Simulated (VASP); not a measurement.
Consider the following.

```xyz
3
Lattice="2.2800 -3.9491 0.0000 2.2800 3.9491 0.0000 0.0000 0.0000 6.9800" Properties=species:S:1:pos:R:3 pbc="T T T"
Pb     0.0000     0.0000     0.0000
I      2.2800     1.3164     1.8706
I      2.2800    -1.3164     5.1094
```

Computed with PBE GGA, VASP's PBE PAW potentials (set 64) (plane waves; VASP 6.6.1). Run with 400 eV cut-off, 4×4×3 Γ-centred mesh, Gaussian smearing of 0.050 eV, potentials Pb_d I.

### Question
Give the stress tensor in GPa (positive for a compressed cell).

### Answer

```
1.47  0.00  0.00
0.00  1.47  0.00
0.00  0.00  1.48
```
The pressure is its mean diagonal, 1.47 GPa.

The compound is PbI2 in the 1T layered structure. The cell was not relaxed at this level.
